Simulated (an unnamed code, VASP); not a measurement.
# Hf2NO2 in two plane-wave programs, part 2 of 3

Wanted: the spread between two codes on one cell, functional and k mesh. The cell is taken from a series of runs on this material, whose earlier steps may have relaxed, scaled, displaced or heated it; both programs get it as it stands.

VASP 6.6.1 and the unnamed code.

So far: The structure; the unnamed code: zone-centre phonons, PBEsol.

### 3. VASP: zone-centre phonons, PBEsol

Level of this step: PBEsol; plane waves and PAW (N, Hf_pv, O) (VASP).

The same cell, functional, mesh and smearing now go to VASP, with its own data sets.

Lines of VASP's logs that name or quote its potential files are left out.

INCAR reads:

```
SYSTEM = Hf2NO2
PREC = Accurate
ENCUT = 600
EDIFF = 1E-08
NELM = 120
ISMEAR = 1
SIGMA = 0.15
LREAL = .FALSE.
ALGO = Normal
GGA = PS
NBANDS = 24
LASPH = .TRUE.
LORBIT = 11
LWAVE = .FALSE.
LCHARG = .FALSE.
ISIF = 2
IBRION = 8
GGA_COMPAT = .FALSE.
NELMDL = -8
KPAR = 2
```

POSCAR reads:

```
Hf2NO2
1.0
    3.1943553920      0.0000000000      0.0000000000
   -1.5971776960      2.7663929182      0.0000000000
    0.0000000000      0.0000000000     32.6000000000
N Hf O
1 2 2
Direct
    0.0000000000      0.0000000000      0.3067484663
    0.3333333333      0.6666666667      0.3473892501
    0.6666666667      0.3333333333      0.2661076826
    0.6666666667      0.3333333333      0.3775246402
    0.3333333333      0.6666666667      0.2359722924
```

KPOINTS reads:

```
Automatic mesh
0
Gamma
12 12 1
0 0 0
```

PAW data sets: N, Hf_pv and O (PBE family, release 64).

On the command line:

```bash
mpirun -np 2 vasp_std
```

The log of the run:

```text
[banner, memory and clock lines left out]
running    2 mpi-ranks, on    1 nodes
 distrk:  each k-point on    1 cores,    2 groups
 distr:  one band on    1 cores,    1 groups

 POSCAR found type information on POSCAR N HfO
 POSCAR found :  3 types and       5 ions
|                                                                             |
|               ----> ADVICE to this user running VASP <----                  |
|                                                                             |
|     You enforced a specific xc type in the INCAR file but a different       |
|     [... a line on the potential file left out ...]
|     I HOPE YOU KNOW WHAT YOU ARE DOING!                                     |
|                                                                             |

 LDA part: xc-table for (Slater+PW92), standard interpolation
 POSCAR, INCAR and KPOINTS ok, starting setup
 FFT: planning ... GRIDC
 FFT: planning ... GRID_SOFT
 FFT: planning ... GRID
 WAVECAR not read
 entering main loop
       N       E                     dE             d eps       ncg     rms          rms(c)
DAV:   1     0.293891545689E+03    0.29389E+03   -0.18883E+04  1128   0.133E+03
DAV:   2    -0.219960059881E+02   -0.31589E+03   -0.31056E+03  1320   0.299E+02
DAV:   3    -0.601805763961E+02   -0.38185E+02   -0.37936E+02  1152   0.101E+02
DAV:   4    -0.609967990611E+02   -0.81622E+00   -0.81483E+00  1216   0.170E+01
DAV:   5    -0.610140916107E+02   -0.17293E-01   -0.17288E-01  1184   0.223E+00
DAV:   6    -0.610147816198E+02   -0.69001E-03   -0.68995E-03  1232   0.448E-01
DAV:   7    -0.610148116318E+02   -0.30012E-04   -0.30011E-04  1200   0.841E-02
DAV:   8    -0.610148132162E+02   -0.15844E-05   -0.15849E-05  1240   0.195E-02    0.771E+01
DAV:   9    -0.538586831521E+02    0.71561E+01   -0.41676E+01  1144   0.359E+01    0.628E+01
DAV:  10    -0.539267546847E+02   -0.68072E-01   -0.75101E+00  1112   0.180E+01    0.121E+01
DAV:  11    -0.535682130368E+02    0.35854E+00   -0.25839E+00  1152   0.104E+01    0.224E+00
DAV:  12    -0.535596317096E+02    0.85813E-02   -0.18730E-01  1160   0.302E+00    0.243E+00
DAV:  13    -0.535597236795E+02   -0.91970E-04   -0.66905E-02  1184   0.158E+00    0.166E+00
DAV:  14    -0.535568764715E+02    0.28472E-02   -0.16924E-02  1176   0.861E-01    0.323E-01
[...]
DAV:  25    -0.535589493267E+02   -0.51804E-05   -0.13274E-07  1080   0.135E-03    0.112E-03
DAV:  26    -0.535589512988E+02   -0.19720E-05   -0.33305E-08   952   0.567E-04    0.470E-04
DAV:  27    -0.535589527670E+02   -0.14682E-05   -0.33038E-08   928   0.491E-04    0.221E-04
DAV:  28    -0.535589532918E+02   -0.52486E-06   -0.42438E-09   848   0.246E-04    0.131E-04
DAV:  29    -0.535589535532E+02   -0.26135E-06   -0.22500E-10   816   0.137E-04    0.116E-04
DAV:  30    -0.535589536671E+02   -0.11396E-06   -0.60971E-11   664   0.934E-05    0.764E-05
DAV:  31    -0.535589537059E+02   -0.38753E-07    0.17699E-10   696   0.766E-05    0.366E-05
DAV:  32    -0.535589537125E+02   -0.65993E-08    0.34069E-10   672   0.511E-05
   1 F= -.53558954E+02 E0= -.53556456E+02  d E =-.749197E-02
 Linear response reoptimize wavefunctions to high precision
DAV:   1    -0.535589537158E+02   -0.33388E-08    0.37640E-10   624   0.229E-05
DAV:   2    -0.535589537158E+02    0.25466E-10    0.38701E-10   504   0.780E-06
 Linear response DOF=           6
 Linear response progress:
  Degree of freedom:   1/  6
       N       E                     dE             d eps       ncg     rms          rms(c)
RMM:   1    -0.230900304222E+00   -0.23090E+00    0.14463E-01  4517   0.226E+00
RMM:   2    -0.228229506631E+00    0.26708E-02   -0.97959E-03  3555   0.405E-01    0.703E-01
RMM:   3    -0.229177835645E+00   -0.94833E-03   -0.16976E-03  3423   0.155E-01    0.427E-01
RMM:   4    -0.230717882975E+00   -0.15400E-02   -0.92275E-04  3270   0.144E-01    0.370E-02
RMM:   5    -0.230444537738E+00    0.27335E-03   -0.60929E-05  3478   0.351E-02    0.219E-02
[...]
RMM:  13    -0.230312129105E+00    0.12615E-06   -0.31642E-08  3723   0.158E-05    0.770E-06
RMM:  14    -0.230312140237E+00   -0.11132E-07   -0.14720E-08  3481   0.491E-06    0.695E-06
RMM:  15    -0.230312168028E+00   -0.27791E-07    0.21104E-09  2914   0.305E-06    0.272E-06
RMM:  16    -0.230312166898E+00    0.11302E-08   -0.23325E-09  1867   0.102E-06    0.502E-07
 first order change of Fermi-energy  -0.46947E-03
 force on displaced ion       1 direction 1 : -11.708   0.000   0.000
 Linear response progress:
  Degree of freedom:   2/  6
       N       E                     dE             d eps       ncg     rms          rms(c)
RMM:   1    -0.264527050571E+00   -0.26453E+00    0.14302E-01  2009   0.229E+00
RMM:   2    -0.260316470794E+00    0.42106E-02   -0.12040E-02  1591   0.437E-01    0.111E+00
RMM:   3    -0.260950447899E+00   -0.63398E-03   -0.19008E-03  1437   0.172E-01    0.621E-01
RMM:   4    -0.262307529669E+00   -0.13571E-02   -0.97146E-04  1468   0.141E-01    0.113E-01
RMM:   5    -0.262280794359E+00    0.26735E-04   -0.15566E-04  1512   0.624E-02    0.434E-02
RMM:   6    -0.262132240080E+00    0.14855E-03   -0.17578E-05  1583   0.235E-02    0.104E-02
RMM:   7    -0.262076209110E+00    0.56031E-04   -0.21911E-06  1622   0.687E-03    0.357E-03
RMM:   8    -0.262083062619E+00   -0.68535E-05   -0.17725E-07  1648   0.215E-03    0.904E-04
[...]
RMM:  13    -0.210208875492E+00   -0.17024E-07    0.27157E-07  7465   0.567E-05    0.140E-05
RMM:  14    -0.210208890131E+00   -0.14638E-07    0.12465E-07  7869   0.308E-05    0.167E-05
RMM:  15    -0.210208892232E+00   -0.21017E-08    0.89849E-08  7095   0.188E-05    0.496E-06
 first order change of Fermi-energy  -0.26741E-04
 force on displaced ion       2 direction 1 :  -7.116   0.001   0.002
 Linear response progress:
  Degree of freedom:   4/  6
       N       E                     dE             d eps       ncg     rms          rms(c)
RMM:   1    -0.302752157624E+00   -0.30275E+00    0.30743E+00  1064   0.992E+00
RMM:   2    -0.297772656951E+00    0.49795E-02   -0.49624E-02  1372   0.128E+00    0.585E-01
RMM:   3    -0.296755435404E+00    0.10172E-02   -0.35546E-03  1588   0.270E-01    0.386E-01
RMM:   4    -0.296038768907E+00    0.71667E-03   -0.36543E-04  1777   0.161E-01    0.191E-01
RMM:   5    -0.295820966396E+00    0.21780E-03   -0.21609E-04  2025   0.728E-02    0.429E-02
RMM:   6    -0.295862029179E+00   -0.41063E-04    0.10885E-04  1642   0.353E-02    0.284E-02
RMM:   7    -0.295928139525E+00   -0.66110E-04    0.13472E-05  1764   0.168E-02    0.134E-02
RMM:   8    -0.295922199604E+00    0.59399E-05    0.43284E-06  1802   0.702E-03    0.726E-03
RMM:   9    -0.295923503642E+00   -0.13040E-05    0.39142E-05  1719   0.496E-03    0.202E-03
RMM:  10    -0.295924914596E+00   -0.14110E-05    0.27812E-05  1705   0.251E-03    0.124E-03
RMM:  11    -0.295929778052E+00   -0.48635E-05    0.25041E-06  1726   0.382E-03    0.875E-04
RMM:  12    -0.295929410255E+00    0.36780E-06    0.19132E-06  1874   0.129E-03    0.422E-04
RMM:  13    -0.295931661994E+00   -0.22517E-05    0.32999E-07  1720   0.130E-03    0.500E-04
RMM:  14    -0.295932153976E+00   -0.49198E-06   -0.46728E-06  1825   0.473E-04    0.189E-04
RMM:  15    -0.295932560264E+00   -0.40629E-06   -0.74219E-07  1680   0.751E-04    0.218E-04
RMM:  16    -0.295932626284E+00   -0.66020E-07   -0.11231E-06  1745   0.154E-04    0.145E-04
RMM:  17    -0.295932576161E+00    0.50123E-07   -0.14443E-06  1668   0.218E-04    0.827E-05
RMM:  18    -0.295932608428E+00   -0.32267E-07   -0.96769E-07  1656   0.140E-04    0.349E-05
RMM:  19    -0.295932574433E+00    0.33995E-07   -0.27420E-07  1703   0.819E-05    0.469E-05
RMM:  20    -0.295932646445E+00   -0.72011E-07   -0.26159E-07  1702   0.869E-05    0.188E-05
RMM:  21    -0.295932678534E+00   -0.32089E-07   -0.27880E-07  1626   0.297E-05    0.549E-06
RMM:  22    -0.295932686660E+00   -0.81266E-08   -0.13135E-07  1595   0.326E-05    0.405E-06
RMM:  23    -0.295932688553E+00   -0.18927E-08   -0.94343E-08  1551   0.269E-05    0.450E-06
 first order change of Fermi-energy   0.53383E+01
 force on displaced ion       2 direction 3 :   0.000  -0.000 -29.414
 Linear response progress:
  Degree of freedom:   5/  6
       N       E                     dE             d eps       ncg     rms          rms(c)
RMM:   1    -0.363438137653E+00   -0.36344E+00    0.30983E-01  8091   0.339E+00
RMM:   2    -0.356967687845E+00    0.64704E-02   -0.14789E-02  5557   0.616E-01    0.892E-01
RMM:   3    -0.358483648487E+00   -0.15160E-02   -0.18080E-03  6162   0.188E-01    0.519E-01
RMM:   4    -0.360543032343E+00   -0.20594E-02   -0.71868E-04  5611   0.154E-01    0.409E-02
RMM:   5    -0.360435673017E+00    0.10736E-03   -0.86618E-05  6167   0.349E-02    0.266E-02
RMM:   6    -0.360317152155E+00    0.11852E-03   -0.57041E-06  6128   0.128E-02    0.147E-02
RMM:   7    -0.360295617696E+00    0.21534E-04   -0.73051E-07  6291   0.425E-03    0.775E-03
RMM:   8    -0.360291187983E+00    0.44297E-05   -0.18349E-07  6540   0.135E-03    0.403E-03
RMM:   9    -0.360290570399E+00    0.61758E-06   -0.17024E-08  6248   0.689E-04    0.676E-04
RMM:  10    -0.360289338618E+00    0.12318E-05   -0.11275E-07  6490   0.296E-04    0.151E-04
RMM:  11    -0.360289599559E+00   -0.26094E-06   -0.77273E-08  6866   0.637E-05    0.698E-05
RMM:  12    -0.360289682124E+00   -0.82565E-07   -0.12409E-08  6382   0.273E-05    0.367E-05
RMM:  13    -0.360289630186E+00    0.51938E-07   -0.15280E-08  6758   0.959E-06    0.137E-05
RMM:  14    -0.360289671587E+00   -0.41401E-07   -0.45804E-09  5624   0.535E-06    0.224E-06
RMM:  15    -0.360289665040E+00    0.65478E-08    0.76786E-11  4650   0.171E-06    0.196E-06
 first order change of Fermi-energy  -0.42979E-04
 force on displaced ion       4 direction 1 :  -7.221   0.002   0.001
 Linear response progress:
  Degree of freedom:   6/  6
       N       E                     dE             d eps       ncg     rms          rms(c)
RMM:   1    -0.400418834117E+00   -0.40042E+00    0.29414E-01  2031   0.327E+00
RMM:   2    -0.393979740702E+00    0.64391E-02   -0.12474E-02  1493   0.535E-01    0.729E-01
RMM:   3    -0.394573724558E+00   -0.59398E-03   -0.23224E-03  1586   0.211E-01    0.485E-01
RMM:   4    -0.395986639233E+00   -0.14129E-02   -0.22273E-03  1515   0.203E-01    0.926E-02
RMM:   5    -0.395481793205E+00    0.50485E-03   -0.17527E-04  1454   0.529E-02    0.296E-02
RMM:   6    -0.395162384290E+00    0.31941E-03   -0.19355E-05  1547   0.254E-02    0.102E-02
RMM:   7    -0.395123337733E+00    0.39047E-04    0.10515E-05  1584   0.686E-03    0.719E-03
RMM:   8    -0.395097469062E+00    0.25869E-04    0.62090E-07  1593   0.303E-03    0.382E-03
RMM:   9    -0.395044564072E+00    0.52905E-04    0.14531E-06  1606   0.478E-03    0.201E-03
RMM:  10    -0.395046413782E+00   -0.18497E-05    0.16446E-07  1571   0.122E-03    0.104E-03
RMM:  11    -0.395015117610E+00    0.31296E-04   -0.30959E-06  1645   0.434E-03    0.612E-04
RMM:  12    -0.395011069479E+00    0.40481E-05    0.42710E-07  1548   0.761E-04    0.342E-04
RMM:  13    -0.395002674789E+00    0.83947E-05   -0.20211E-07  1707   0.121E-03    0.160E-04
RMM:  14    -0.395002344946E+00    0.32984E-06   -0.23465E-07  1674   0.443E-04    0.141E-04
RMM:  15    -0.395001440639E+00    0.90431E-06   -0.30939E-07  1713   0.565E-04    0.675E-05
RMM:  16    -0.395001474034E+00   -0.33395E-07   -0.29345E-07  1633   0.102E-04    0.365E-05
RMM:  17    -0.395001219889E+00    0.25414E-06   -0.16492E-07  1670   0.167E-04    0.194E-05
RMM:  18    -0.395001202568E+00    0.17322E-07   -0.17192E-07  1611   0.632E-05    0.115E-05
RMM:  19    -0.395001057127E+00    0.14544E-06   -0.97040E-09  1604   0.988E-05    0.701E-06
RMM:  20    -0.395001058753E+00   -0.16261E-08   -0.43142E-08  1506   0.387E-05    0.504E-06
 first order change of Fermi-energy  -0.36303E+01
 force on displaced ion       4 direction 3 :   0.000  -0.000 -15.463
 Linear response finished
```

[end of part 2 of 3]

[Lines on the potential files, build, host, timing and source positions are cut from VASP's logs without a mark.]

[Logs are printed without paths, hosts, clocks, repeated set-up lines and the standing remarks that a program may print on its own settings, such as how far it seeks lower states.]

[Hosts, paths, dates, database ids (printed as entryN), source tags and the programs' standing remarks are cut or masked in the printed files.]

[VASP runs that did not converge can be left out without a line of their own.]
